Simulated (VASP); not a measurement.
# AgF in VASP: notebook, part 2 of 2

VASP 6.6.1.

**4. Single point, PBE+U**

INCAR reads:

```
SYSTEM = AgF
  PREC = Accurate
  ENCUT = 520
  EDIFF = 1E-7
  ISMEAR = -1
  SIGMA = 0.05
  LREAL = .FALSE.
  LASPH = .TRUE.
  NELM = 80
  ALGO = Normal
  ISIF = 2
  LWAVE = .FALSE.
  LCHARG = .FALSE.
  LMAXMIX = 4
  LDAU = .TRUE.
  LDAUTYPE = 2
  LDAUL = 2 -1
  LDAUU = 3 0
  LDAUJ = 0 0
  LDAUPRINT = 1
  LDIPOL = .TRUE.
  IDIPOL = 3
  DIPOL = 0.5 0.5 0.294
  GGA = PE
  NBANDS = 16
```

KPOINTS reads:

```
Automatic mesh
0
G
  9 7 1
  0 0 0
```

POSCAR reads:

```
AgF
1.0
    3.1221000000      0.0000000000      0.0000000000
    0.0000000000      4.1428800000      0.0000000000
    0.0000000000      0.0000000000     23.8000000000
Ag F
1 1
Direct
    0.0000000000      0.5000000000      0.2941200000
    0.0000000000      0.0000000000      0.2941200000
```

On the command line:

```sh
$ cat potpaw_PBE.64/Ag/POTCAR potpaw_PBE.64/F/POTCAR > POTCAR
$ mpirun -np 1 vasp_std > vasp.out
```

Run time: 4.2 min. Hardware: 1 thread of AMD EPYC 7R43 (Zen 3), shared host; peak memory 0.37 GiB.

It converged, with:

* Free energy: -5.2552 eV
* Band gap on the k mesh: 1.54 eV, indirect (least direct gap 3.52 eV)

Levels at points of the mesh, in eV from the valence-band top:
| k point | band 6 | band 7 | band 8 | band 9 | band 10 | band 11 | band 12 | band 13 |
| --- | --- | --- | --- | --- | --- | --- | --- | --- |
| (0.00, 0.00, 0.00) | -2.65 | -2.63 | -2.57 | -1.98 | 1.54 | 4.49 | 5.70 | 6.12 |

Eigenvalues of the final occupation matrices:
```tsv
site	spin	trace	eigenvalues
site 1 d	1	4.73	0.91 0.95 0.95 0.96 0.96
site 1 d	2	4.73	0.91 0.95 0.95 0.96 0.96
```

**5. Single point, PBE+U**

INCAR, as its differences from that of step 4:

```diff
@@ -17,3 +17,3 @@
   LDAUL = 2 -1
-  LDAUU = 3 0
+  LDAUU = 4 0
   LDAUJ = 0 0
```

KPOINTS is that of step 4.

POSCAR is that of step 4.

On the command line:

```sh
$ cat potpaw_PBE.64/Ag/POTCAR potpaw_PBE.64/F/POTCAR > POTCAR
$ mpirun -np 1 vasp_std > vasp.out
```

Run time: 4.1 min. Hardware: 1 thread of AMD EPYC 7R43 (Zen 3), shared host; peak memory 0.37 GiB.

Results (log left out):

| Quantity | Value |
| --- | --- |
| Free energy | -5.0095 eV |
| Band gap on the k mesh | 1.71 eV, indirect (least direct gap 3.49 eV) |

Levels at points of the mesh, in eV from the valence-band top:
```
           k point  band 7  band 8  band 9  band 10  band 11  band 12
(0.00, 0.00, 0.00)   -2.71   -2.46   -1.79     1.71     4.65     5.83
```

Eigenvalues of the final occupation matrices:
| site | spin | trace | eigenvalues |
| --- | --- | --- | --- |
| site 1 d | 1 | 4.75 | 0.92 0.95 0.95 0.96 0.96 |
| site 1 d | 2 | 4.75 | 0.92 0.95 0.95 0.96 0.96 |

**6. Single point, PBE+U**

INCAR, as its differences from that of step 5:

```diff
@@ -17,3 +17,3 @@
   LDAUL = 2 -1
-  LDAUU = 4 0
+  LDAUU = 5 0
   LDAUJ = 0 0
```

KPOINTS is that of step 5.

POSCAR is that of step 5.

Potentials or basis: VASP PAW PBE potentials, release 64 (Ag, F).

On the command line:

```sh
$ cat potpaw_PBE.64/Ag/POTCAR potpaw_PBE.64/F/POTCAR > POTCAR
$ mpirun -np 1 vasp_std > vasp.out
```

OUTCAR:

```text
SYSTEM = AgF
   PREC = Accurate
   ENCUT = 520
   EDIFF = 1E-7
   ISMEAR = -1
   LREAL = .FALSE.
   LASPH = .TRUE.
   NELM = 80
   ISIF = 2
   GGA = PE

 ion  position               nearest neighbor table
   1  0.000  0.500  0.294-   2 2.07   2 2.07
   2  0.000  0.000  0.294-   1 2.07   1 2.07

  LATTYP: Found a simple orthorhombic cell.
 ALAT       =     3.1221000000
 B/A-ratio  =     1.3269530124
 C/A-ratio  =     7.6230742129

  Lattice vectors:

 A1 = (   3.1221000000,   0.0000000000,   0.0000000000)
 A2 = (   0.0000000000,   4.1428800000,   0.0000000000)
 A3 = (   0.0000000000,   0.0000000000,  23.8000000000)

Analysis of symmetry for initial positions (statically):
=====================================================================
 Subroutine PRICEL returns:
 Original cell was already a primitive cell.

 Routine SETGRP: Setting up the symmetry group for a
 simple orthorhombic supercell.

 Subroutine GETGRP returns: Found  8 space group operations
 (whereof  4 operations were pure point group operations)
[... 206 lines left out ...]
 cond. band min:      -3.3102061808   @ k =   0.0000   0.0000   0.0000
 fundamental gap:      1.8789519053
 Fermi energy:        -4.2172614068

 k-point     1 :       0.0000    0.0000    0.0000
  band No.  band energies     occupation
      1     -26.2942      2.00000
      2      -9.1073      2.00000
      3      -8.4714      2.00000
      4      -8.4663      2.00000
      5      -8.2108      2.00000
      6      -8.2091      2.00000
[... 357 lines left out ...]
      3      -9.6577      2.00000
      4      -9.1788      2.00000
      5      -8.7447      2.00000
      6      -8.1463      2.00000
[... 8 lines left out ...]
     15       5.5317      0.00000
     16       5.9373      0.00000

------------------------ aborting loop because EDIFF is reached ----------------------------------------

 vacuum level on the upper side and lower side of the slab       (xc-potential included)        -0.011        -0.011

  FORCE on cell =-STRESS in cart. coord.  units (eV):
  Direction    XX          YY          ZZ          XY          YZ          ZX
  --------------------------------------------------------------------------------------
  -------------------------------------------------------------------------------------
  Total        0.1530085      0.0205268     -0.0655993      0.0000000      0.0000000      0.0000000
  in kB        0.7963425      0.1068331     -0.3414158      0.0000000      0.0000000      0.0000000
  external PRESSURE =       0.1872533 kB  Pullay stress =       0.0000000 kB

 VOLUME and BASIS-vectors are now :
 -----------------------------------------------------------------------------
  energy-cutoff  :      520.00
  volume of cell :      307.84
      direct lattice vectors                 reciprocal lattice vectors
     3.122100000  0.000000000  0.000000000     0.320297236  0.000000000  0.000000000
     0.000000000  4.142880000  0.000000000     0.000000000  0.241377979  0.000000000
     0.000000000  0.000000000 23.800000000     0.000000000  0.000000000  0.042016807

 POSITION                                       TOTAL-FORCE (eV/Angst)
 -----------------------------------------------------------------------------------
      0.00000      2.07144      7.00006         0.000000      0.000000      0.000000
      0.00000      0.00000      7.00006         0.000000      0.000000     -0.000000
 -----------------------------------------------------------------------------------
    total drift:                               -0.000000      0.000000     -0.000035

  FREE ENERGIE OF THE ION-ELECTRON SYSTEM (eV)
  ---------------------------------------------------
  free  energy   TOTEN  =        -4.7861534584 eV

  energy  without entropy=       -4.7861534575  energy(sigma->0) =       -4.78615346

 vacuum level on the upper side and lower side of the slab         0.789         0.789
```

OSZICAR:

```text
N       E                     dE             d eps       ncg     rms          rms(c)
DAV:   1     0.134939609763E+03    0.13494E+03   -0.61354E+03   696   0.776E+02
DAV:   2     0.898186457168E+01   -0.12596E+03   -0.11581E+03   968   0.168E+02
DAV:   3    -0.572732236099E+01   -0.14709E+02   -0.14659E+02   648   0.725E+01
[... 15 lines left out ...]
DAV:  19    -0.478614913595E+01   -0.18459E-04   -0.47611E-07   664   0.259E-03    0.667E-04
DAV:  20    -0.478615201773E+01   -0.28818E-05   -0.32383E-08   592   0.716E-04    0.308E-04
DAV:  21    -0.478615325442E+01   -0.12367E-05   -0.14722E-08   552   0.455E-04    0.601E-05
DAV:  22    -0.478615341861E+01   -0.16419E-06   -0.24751E-09   544   0.191E-04    0.566E-05
DAV:  23    -0.478615345841E+01   -0.39798E-07   -0.36433E-10   536   0.882E-05
   1 F= -.47861535E+01 E0= -.47861535E+01  d E =-.891911E-09
```

Run time: 3.9 min. Hardware: 1 thread of AMD EPYC 7R43 (Zen 3), shared host; peak memory 0.36 GiB.

Results:

```
Free energy            : -4.7862 eV
Band gap on the k mesh : 1.88 eV, indirect (least direct gap 3.46 eV)
```

Levels at points of the mesh, in eV from the valence-band top:
```tsv
k point	band 7	band 8	band 9	band 10	band 11	band 12
(0.00, 0.00, 0.00)	-2.87	-2.26	-1.59	1.88	4.82	5.96
```

Eigenvalues of the final occupation matrices:
```csv
site,spin,trace,eigenvalues
site 1 d,1,4.78,0.93 0.95 0.96 0.97 0.97
site 1 d,2,4.78,0.93 0.95 0.96 0.97 0.97
```

**7. Summary**

```csv
level,U,gap on the mesh (eV)
PBE,-,1.10
PBE+U,Ag d U = 2 eV,1.38
PBE+U,Ag d U = 3 eV,1.54
PBE+U,Ag d U = 4 eV,1.71
PBE+U,Ag d U = 5 eV,1.88
```

Alike in all rows: task single point; potentials or basis VASP PAW PBE potentials, release 64 (Ag, F); no spin polarisation; cell as given; k mesh 9 × 7 × 1; cutoff (eV) 520; smearing fermi-dirac 0.05 eV.

On the cell as given the gap runs from 1.10 eV (PBE) to 1.88 eV (PBE+U).

Total energies depend on the potentials used, so only differences within one code and one set of settings carry meaning.
